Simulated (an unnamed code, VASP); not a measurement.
**Rh (Rh wire of staggered 3-rings): VASP beside the unnamed code**

Wanted: the spread between two codes on one cell, functional and k mesh. Of the first pair: The structure shown is the start of the unnamed-code relaxation below; VASP solves that cell, so the two are compared at the walk's first step.

Calculated with the unnamed code; plane waves, with VASP 6.6.1 beside it; PBE.

### 1. The structure

The cell holds 6 atoms: 6 Rh. Cell: a = 9.865 Å, b = 9.454 Å, c = 4.441 Å, α = 90.0°, β = 90.0°, γ = 90.0°. Vacuum lies along a and b. The structure's axis is c.

### 2. The unnamed code: relaxation, PBE

The unnamed code runs on its default PAW (the set named soft_2) files.

The two programs are compared at the cell with which this relaxation starts, whose forces are those of its first step.

Input file input.yaml:

```yaml
crystal:
  lattice:
    - [9.865, 0.0, 0.0]
    - [0.0, 9.454, 0.0]
    - [0.0, 0.0, 4.441479114]
  atoms:
    - { symbol: Rh, position: [0.422317239, 0.640369642, 0.0], spin: 0.8 }
    - { symbol: Rh, position: [0.422317239, 0.359636133, 0.0], spin: 0.8 }
    - { symbol: Rh, position: [0.655310519, 0.500002887, 0.0], spin: 0.8 }
    - { symbol: Rh, position: [0.344652813, 0.500002887, 0.5], spin: 0.8 }
    - { symbol: Rh, position: [0.577646092, 0.640369642, 0.5], spin: 0.8 }
    - { symbol: Rh, position: [0.577646092, 0.359636133, 0.5], spin: 0.8 }
magnetization:
  spin_polarized: true
kpoints:
  mp_grid: { grid: [1, 1, 19] }
scf:
  occupations: { method: fermi_dirac, width: 0.05 }
hamiltonian:
  xc: pbe
relax:
  cell: { fix: [a, b, alpha, beta, gamma] }
  max_steps: 60
```

Run with:

```bash
$ dft run input.yaml --threads 8 --pin off --max-ram 16384MiB --backend cpu --events-out ev --progress --plain --runs-dir out
```

Numbers of over 12 decimals in the logs are rounded to 6 here.

Output:

```text
Engine: dft, aarch64-unknown-linux-gnu
Pseudopotentials: kind: paw
Pseudopotential: Rh, paw, valence charge 17, recommended cutoff 420 eV (normal), Rh.paw
Functional definition: PBE
  parameter kappa = 0.804
  parameter beta = 0.066725
  exchange = pbe_x(kappa = kappa, mu = beta*pi^2/3)
  correlation = pbe_c(beta = beta)
Crystal: 6 atoms, lattice volume = 414.229 Å³
Basis set: ecut = 420 eV, 8129 PW (Γ), exchange–correlation on 144×128×60 points (8 copies of the dense FFT grid, shifted against one another)
Bands: 65, of which v1, the nominal top of the filled ones, is band 51 counted from 1 (50 counted from 0)
Symmetry: 8 space group operations
Space group: Pmma (ITA 51), of the structure as read, at distance tolerance 7.5e-5 Å
Magnetic group: BNS 51.289 (UNI 387), of the structure as read, at distance tolerance 7.5e-5 Å
k-points: 10 of 19
Non-local potential: Rh, projectors of the file, l = 0: 3, l = 1: 2, l = 2: 2, l = 3: 1
PAW form: soft (Blöchl's): semilocal exchange-correlation on the pseudo side does not see the compensation charge
PAW one-centre angular grid: Rh, 590 points (default); XC on 64 Gauss nodes
Initial density: superposition of atomic densities (neutral atoms: chi_scale 0, normalization atom)
Starting moments: Σ|m| = 4.8 μB on 6 of 6 sites
Initial wavefunctions: pseudopotential atomic-orbital guess
Functional: x = pbe(κ = 0.804, μ = 0.219515), c = pbe(β = 0.066725)
SCF iter   1: F=—  HF=-38408.834970 eV  |F-HF|=—  |Δ(HF+E_count)|=         —  Δρ=1.96e-2 (↑1.72e-2 ↓1.96e-2)  dr2=9.88e0  dr2_m=9.99e-2  M=4.393 μB ∫|m|=4.420 μB  β_m=0.30  ethr=3.10e-3  ⟨swp⟩=7.3  Hψ=4971  notcnv=0  defer=12
Mixer restart at iter 1: flushing history
preconditioner: auto → LDOS  [metal: Δε(μ)=0.012 eV  Ē_g=4.807 eV  σ=0.050 eV  W_gap=0.06  n_scr=78 (ndim 8)  ℏωp=13.4 eV  f_vac=0.620  D(μ)=20.16/eV (n_scr^D=172)]
spin=Collinear: LDOS preconditioning applied to the charge; magnetization (m = ρ↑ − ρ↓) channel mixes plain (no charge-response kernel on spin).
SCF iter   2: F=—  HF=-38406.157844 eV  |F-HF|=—  |Δ(HF+E_count)|=    2.68e0  Δρ=1.05e-2 (↑9.19e-3 ↓1.05e-2)  dr2=1.52e0  dr2_m=6.69e-2  M=4.468 μB ∫|m|=4.513 μB  β_m=0.38  ethr=3.10e-3  ⟨swp⟩=2.1  Hψ=2250  notcnv=0  defer=72
SCF iter   3: F=—  HF=-38405.828594 eV  |F-HF|=—  |Δ(HF+E_count)|=   3.29e-1  Δρ=5.03e-3 (↑4.98e-3 ↓5.03e-3)  dr2=1.86e-1  dr2_m=2.98e-2  M=4.571 μB ∫|m|=4.641 μB  β_m=0.56  ethr=1.49e-3  ⟨swp⟩=2.2  Hψ=2248  notcnv=0  defer=64
SCF iter   4: F=—  HF=-38406.168187 eV  |F-HF|=—  |Δ(HF+E_count)|=         —  Δρ=1.57e-2 (↑1.57e-2 ↓1.54e-2)  dr2=7.23e-2  dr2_m=8.20e-1  M=7.583 μB ∫|m|=7.680 μB  β_m=1.00  ethr=1.82e-4  ⟨swp⟩=2.2  Hψ=2012  notcnv=0  defer=64  κ⁻¹=7.1e-3(r=2)
SCF iter   5: F=—  HF=-38405.992812 eV  |F-HF|=—  |Δ(HF+E_count)|=   1.75e-1  Δρ=3.34e-3 (↑3.15e-3 ↓3.34e-3)  dr2=4.94e-3  dr2_m=3.86e-2  M=8.231 μB ∫|m|=8.394 μB  β_m=0.56  ethr=4.90e-5  ⟨swp⟩=2.0  Hψ=2315  notcnv=0  defer=64
SCF iter   6: F=—  HF=-38406.004987 eV  |F-HF|=—  |Δ(HF+E_count)|=   1.22e-2  Δρ=2.45e-3 (↑2.19e-3 ↓2.45e-3)  dr2=2.50e-3  dr2_m=1.94e-2  M=8.423 μB ∫|m|=8.604 μB  β_m=0.35  ethr=4.84e-6  ⟨swp⟩=2.5  Hψ=2424  notcnv=0  defer=64
SCF iter   7: F=—  HF=-38406.013739 eV  |F-HF|=—  |Δ(HF+E_count)|=   8.75e-3  Δρ=1.32e-3 (↑1.01e-3 ↓1.32e-3)  dr2=1.13e-3  dr2_m=4.95e-3  M=8.600 μB ∫|m|=8.799 μB  β_m=0.63  ethr=2.45e-6  ⟨swp⟩=2.2  Hψ=2436  notcnv=0  defer=65
SCF iter   8: F=—  HF=-38406.017208 eV  |F-HF|=—  |Δ(HF+E_count)|=   3.47e-3  Δρ=3.28e-4 (↑2.74e-4 ↓3.28e-4)  dr2=1.16e-4  dr2_m=2.97e-4  M=8.757 μB ∫|m|=8.980 μB  β_m=0.82  ethr=1.11e-6  ⟨swp⟩=3.0  Hψ=2924  notcnv=0  defer=65
SCF iter   9: F=—  HF=-38406.017223 eV  |F-HF|=—  |Δ(HF+E_count)|=   1.49e-5  Δρ=2.17e-4 (↑1.25e-4 ↓2.17e-4)  dr2=9.98e-5  dr2_m=9.17e-5  M=8.737 μB ∫|m|=8.957 μB  β_m=0.82  ethr=1.14e-7  ⟨swp⟩=2.1  Hψ=2331  notcnv=0  defer=65
[...]
preconditioner: auto → LDOS  [metal: Δε(μ)=0.075 eV  Ē_g=4.758 eV  σ=0.050 eV  W_gap=0.33  n_scr=18 (ndim 8)  ℏωp=13.5 eV  f_vac=0.653  D(μ)=6.96/eV (n_scr^D=38)]
spin=Collinear: LDOS preconditioning applied to the charge; magnetization (m = ρ↑ − ρ↓) channel mixes plain (no charge-response kernel on spin).
[...]
iter 7 did not close the SCF: its close was put off for a magnetic moment that had not settled (scf_convergence_deferred on its scf_iter line)
SCF iter   7: F=-38406.689049 eV  HF=-38406.689049 eV  |F-HF|=1.75e-10  |Δ(HF+E_count)|=   3.76e-9  Δρ=4.94e-7 (↑4.84e-7 ↓4.94e-7)  dr2=1.60e-9  dr2_m=5.59e-10  M=-0.000 μB ∫|m|=0.000 μB  β_m=0.80  ethr=2.81e-11  ⟨swp⟩=2.0  Hψ=3229  notcnv=0
SCF iter   8: F=-38406.689049 eV  HF=-38406.689049 eV  |F-HF|=2.04e-10  |Δ(HF+E_count)|=   1.19e-9  Δρ=2.47e-7 (↑1.96e-7 ↓2.47e-7)  dr2=3.97e-10  dr2_m=1.29e-10  M=-0.000 μB ∫|m|=0.000 μB  ethr=1.57e-12  ⟨swp⟩=1.0  Hψ=3335  notcnv=0
the starting moments were not kept: the SCF closed with an absolute magnetisation of 7.1e-5 μB, where they sum to 4.8 μB in size (6 sites). That is at most 0.1 of that sum. Measured as dr2_m measures the in/out step, that magnetisation stands 4.0e-10 eV from none, at or under the dr2_threshold of 2.2e-7 eV: it is no larger than a step whose dr2_m would equal this threshold.
SCF 11 converged in 8 iterations: F = -38406.689049 eV  dr2 = 3.97e-10
relax step  11: F+E_penalty+E_count = -38406.68904932 eV  Δ(F+E_penalty+E_count) = -2.596e-4 eV  max|allowed force component| = 2.945e-3 eV/Å  Δτ_max = 0.0049 Å  P = -0.001 GPa  Ω = 410.374 Å³  energy of the carried Pulay correction = +4.345e-4 eV  fix = [a, b, alpha, beta, gamma]  reactions: a +0.000, b +0.005 GPa  (8 SCF iters, dr2 threshold 2.21e-7 eV, accepted)
Initial wavefunctions: pseudopotential atomic-orbital guess (no wavefunctions were taken with the density)
iter 1 solved again at ethr=2.24e-6 eV; its pass at ethr=3.10e-3 eV (dr2=2.29e-3 eV) is discarded
SCF iter   1: F=—  HF=-38406.688163 eV  |F-HF|=—  |Δ(HF+E_count)|=         —  Δρ=1.02e-5 (↑1.02e-5 ↓1.02e-5)  dr2=4.93e-7  dr2_m=1.94e-10  M=-0.000 μB ∫|m|=0.000 μB  β_m=0.65  ethr=2.24e-6  ⟨swp⟩=3.2  Hψ=8342  notcnv=0
eigensolver tolerance schedule: the retry pair's looser diagonalisation over-reported the residual by 4638.12 of it (diagonalisation noise at an unbounded share of the residual, at the tolerance the schedule requests for it); recorded, not acted on — ethr = c·dr2/N_el stays at c = 1.0e-1
preconditioner: auto → LDOS  [metal: Δε(μ)=0.076 eV  Ē_g=4.758 eV  σ=0.050 eV  W_gap=0.34  n_scr=18 (ndim 8)  ℏωp=13.5 eV  f_vac=0.653  D(μ)=6.96/eV (n_scr^D=38)]
spin=Collinear: LDOS preconditioning applied to the charge; magnetization (m = ρ↑ − ρ↓) channel mixes plain (no charge-response kernel on spin).
SCF iter   2: F=—  HF=-38406.688439 eV  |F-HF|=—  |Δ(HF+E_count)|=   2.76e-4  Δρ=3.18e-6 (↑3.18e-6 ↓3.13e-6)  dr2=3.01e-8  dr2_m=9.53e-11  M=-0.000 μB ∫|m|=0.000 μB  β_m=0.52  ethr=4.83e-10  ⟨swp⟩=3.5  Hψ=3042  notcnv=0
SCF iter   3: F=—  HF=-38406.688439 eV  |F-HF|=—  |Δ(HF+E_count)|=   3.39e-8  Δρ=1.53e-6 (↑1.53e-6 ↓1.50e-6)  dr2=8.31e-9  dr2_m=5.62e-11  M=-0.000 μB ∫|m|=0.000 μB  β_m=0.63  ethr=2.95e-11  ⟨swp⟩=2.0  Hψ=1852  notcnv=0
SCF iter   4: F=—  HF=-38406.688439 eV  |F-HF|=—  |Δ(HF+E_count)|=   1.19e-8  Δρ=3.63e-7 (↑3.63e-7 ↓3.28e-7)  dr2=1.68e-9  dr2_m=2.07e-11  M=-0.000 μB ∫|m|=0.000 μB  β_m=0.58  ethr=8.15e-12  ⟨swp⟩=2.0  Hψ=1844  notcnv=0
SCF iter   5: F=—  HF=-38406.688439 eV  |F-HF|=—  |Δ(HF+E_count)|=  2.91e-10  Δρ=1.51e-7 (↑1.51e-7 ↓1.35e-7)  dr2=1.54e-10  dr2_m=1.26e-11  M=-0.000 μB ∫|m|=0.000 μB  β_m=0.61  ethr=1.65e-12  ⟨swp⟩=2.2  Hψ=2095  notcnv=0
SCF iter   6: F=-38406.688439 eV  HF=-38406.688439 eV  |F-HF|=1.46e-11  |Δ(HF+E_count)|=  7.28e-11  Δρ=7.04e-8 (↑7.04e-8 ↓4.91e-8)  dr2=2.85e-11  dr2_m=3.93e-12  M=-0.000 μB ∫|m|=0.000 μB  ethr=1.00e-12  ⟨swp⟩=4.0  Hψ=4391  notcnv=0
the starting moments were not kept: the SCF closed with an absolute magnetisation of 1.3e-5 μB, where they sum to 4.8 μB in size (6 sites). That is at most 0.1 of that sum. Measured as dr2_m measures the in/out step, that magnetisation stands 1.3e-11 eV from none, at or under the dr2_threshold of 6.0e-11 eV: it is no larger than a step whose dr2_m would equal this threshold.
SCF 12 converged in 6 iterations: F = -38406.688439 eV  dr2 = 2.85e-11
relax step  12: F+E_penalty+E_count = -38406.68843905 eV  Δ(F+E_penalty+E_count) = +6.103e-4 eV  max|allowed force component| = 3.099e-3 eV/Å  Δτ_max = 0.0000 Å  P = +0.004 GPa  Ω = 410.374 Å³  fix = [a, b, alpha, beta, gamma]  reactions: a +0.004, b +0.011 GPa  stress off target by 2.01e-3 GPa on what of the cell is left free  SCF on the basis re-selected at this cell (its energy is not comparable with the rows above)  (6 SCF iters)
basis re-selected at this cell: Δ(F+E_penalty+E_count) = +6.103e-4 eV, ΔP = +0.006 GPa vs the last step (what re-selecting the basis moved, of the pressure what is left beyond the Pulay correction that the steps carried, after the strain that the cell walked since its last selection, with what the two solves' SCF thresholds leave and, on support functions, any second-order correction that the steps lacked; it is no m [...]
SCF converged after 6 iterations
Magnetization: -0.0000 μB (51.0000 up, 51.0000 down)
Absolute magnetization: 0.0000 μB (∫|ρ↑−ρ↓|, with the PAW one-centre terms)
Spin contamination: 0.0000 ħ² per cell (⟨S²⟩ above its minimum at these occupations)
Per-site moments (μB) at R_I (Å): [(-2.1535155166015143e-7, 1.017637), (-2.1535155168767807e-7, 1.017637), (-1.0203395992982642e-6, 1.028819), (-1.0203395992577906e-6, 1.028819), (-2.1535155159720237e-7, 1.017637), (-2.153515515722782e-7, 1.017637)]
Free energy (F): -38406.688439 eV
Harris-Foulkes:  -38406.688439 eV  (|F-HF|=1.46e-11)
Internal energy: -38406.624670 eV  (E = F + TS)
E sigma→0 (E₀):  -38406.656554 eV
Entropy (-TS):   -0.063769 eV (-10.628 meV/atom)
Fermi energy:    1.223271 eV
--- Per-component energies (eV) ---
  E_band       = -2599.507422
  E_kinetic    = 3439.281498
  E_local      = -44359.865071  (includes V_loc(G=0)·N_el)
  E_nonlocal   = 2151.977601
  E_hartree    = 19732.771671
  E_xc         = -1318.989503
  E_vxc        = -1653.731385  (∫ρ·V_xc dr)
  E_paw        = -21531.786629  (= ΣΔE_a)
  E_vpaw       = -1642.718593  (= ΣTr[D̂ρ^β])
  E_aug_tail   = 0.005404  (compensation charges beyond the density's cutoff)
  E_ewald      = 3479.980360
  E_smearing   = -0.063769  (= −TS)
  E_closure    = -0.000000  (closes the sum)
  Σ components = -38406.688439   (vs F -38406.688439, Δ=0.00e0)
--- Forces (eV/Å), atoms counted from 1 ---
  atom   1  Rh    -0.00083875     0.00309926    -0.00000000
  atom   2  Rh    -0.00083875    -0.00309926    -0.00000000
  atom   3  Rh     0.00043484    -0.00000000     0.00000000
  atom   4  Rh    -0.00043484     0.00000000    -0.00000000
  atom   5  Rh     0.00083875     0.00309926     0.00000000
  atom   6  Rh     0.00083875    -0.00309926     0.00000000
  max |Σ_I F_I| component: 4.34e-19 eV/Å
--- Stress (GPa, compression-positive) ---
        0.003917      -0.000000       0.000000
       -0.000000       0.010796       0.000000
        0.000000       0.000000      -0.002014
  P = ⅓ Tr σ = 0.0042 GPa (0.042 kbar)
--- Relaxed structure (11 steps of the walk, 11 accepted, 1 SCFs on fresh bases) ---
  F+E_penalty+E_count = -38406.68843905 eV   max|allowed force component| = 3.099e-3 eV/Å   (the final SCF, on the basis selected at the relaxed cell)
  cell:  # Å, volume = 410.3742 Å³
    - [9.865, 0, 0]
    - [0, 9.454, 0]
    - [0, 0, 4.400149]
  atoms:
    - { symbol: Rh, position: [0.408285, 0.630474, 1.7300879594102349e-18] }
    - { symbol: Rh, position: [0.408285, 0.369526, 1.7300879594102345e-18] }
    - { symbol: Rh, position: [0.628025, 0.5, 3.3642528378343804e-18] }
    - { symbol: Rh, position: [0.371939, 0.5, 0.5] }
    - { symbol: Rh, position: [0.591678, 0.630474, 0.5] }
    - { symbol: Rh, position: [0.591678, 0.369526, 0.5] }
```

It took 85 s on 8 threads of Arm Neoverse V2, shared host; peak memory 1.6 GiB.

In the SCF lines HF is the Harris–Foulkes energy and dr2 the Hartree energy of the density residual, in eV; the loop may stop once dr2 is under the threshold and the program's other checks hold. Hψ counts applications of the Hamiltonian.

(Part 1 of 2 ends here.)

[Lines on the potential files, build, host, timing and source positions are cut from VASP's logs without a mark.]

[Logs are printed without paths, hosts, clocks, repeated set-up lines and the standing remarks that a program may print on its own settings, such as how far it seeks lower states.]

[Hosts, paths, dates, database ids (printed as entryN), source tags and the programs' standing remarks are cut or masked in the printed files.]

[VASP runs that did not converge can be left out without a line of their own.]
